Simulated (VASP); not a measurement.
KCl (rock salt), at 0.96 of the tabulated volume:

```yaml
crystal:
  lattice:
    - [0.00000, 3.10249, 3.10249]
    - [3.10249, 0.00000, 3.10249]
    - [3.10249, 3.10249, 0.00000]
  atoms:
    - { symbol: K, position: [0.00000, 0.00000, 0.00000] }
    - { symbol: Cl, position: [0.50000, 0.50000, 0.50000] }
```

The lowest empty band near Γ, direction [100], from PBE with spin-orbit coupling in VASP (PAW); its two spin partners are averaged. The gap over the points computed is 5.29 eV, and the next band on that side lies 3.06 eV away at the edge.

Run with 400 eV cut-off, 8×8×8 Γ-centred mesh, Gaussian smearing of 0.050 eV, potentials K_sv Cl.

```tsv
distance from the edge in k (1/Å)	distance in energy (meV)
0.025	5.4
0.035	10.6
0.050	21.6
0.070	42.0
```

Problem. Fit E(1 + αE) = ħ²k²/2m* (ħ²/2m0 = 3.810 eV Å²) and predict the row at 0.095 1/Å.

Solution. The rows don't resolve α, so a parabola serves: the electron mass is m* = 0.444 m0, and so 77.5 meV. The run gave 76.6 meV, -0.9 meV from the fit.

Left out are points under 3 meV from the edge, since the levels carry 0.1 meV, and points farther than half the way to the next band.

The compound is KCl in the rock salt structure. The cell was not relaxed at this level.
